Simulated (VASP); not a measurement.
Input of a VASP 6.6.1 run:

INCAR

```
PREC     = Accurate       # precision mode
ENCUT    = 520            # plane-wave cutoff, eV
EDIFF    = 1E-6           # SCF threshold, eV
ISMEAR   = 0              # smearing method
SIGMA    = 0.02           # smearing width, eV
LREAL    = False          # projectors in reciprocal space
LASPH    = True           # aspherical terms in the spheres
NELM     = 100            # most SCF steps
ALGO     = Fast           # electronic algorithm
ISIF     = 2              # what is computed and relaxed
LWAVE    = False          # write WAVECAR
LCHARG   = False          # write CHGCAR
LDIPOL   = True         
IDIPOL   = 3            
DIPOL    = 0.5 0.5 0.500
GGA      = PE             # functional
IVDW     = 12             # dispersion correction
NBANDS   = 12             # bands
```

File KPOINTS:

```
Automatic mesh
0
Gamma
  9 9 1
```

File POSCAR:

```
SbP
1.0
    3.7014796771      0.0000000000      0.0000000000
   -1.8507398385      3.2055754319      0.0000000000
    0.0000000000      0.0000000000     28.0000000000
P Sb
1 1
Direct
    0.3333333333      0.6666666667      0.5256988469
    0.6666666667      0.3333333333      0.4743011531
```

Potentials or basis: VASP PAW PBE potentials, release 64 (P, Sb).

Command:

```sh
$ cat potpaw_PBE.64/P/POTCAR potpaw_PBE.64/Sb/POTCAR > POTCAR
$ mpirun -np 1 vasp_std > vasp.out
```

Q: What does it give for the dispersion energy per atom?

A: -0.222 eV.

Q: Predict the band gap on the k mesh.

A: 1.69 eV, indirect (least direct gap 2.20 eV).

Forces on the atoms (eV/Å):
```
P    0.000  0.000  0.070
Sb   0.000  0.000 -0.070
```

Caveat: spin-orbit coupling is left out, which moves the levels of the heavy elements. PBE gaps usually lie below the measured ones, often by a third to a half.

The PBE+D3(BJ) single point behind this (2 atoms in its input) needed 1.8 min (wall time) on one MPI rank of Intel Xeon Platinum 8259CL (Skylake/Cascade Lake). The host was shared, so the time is rough.
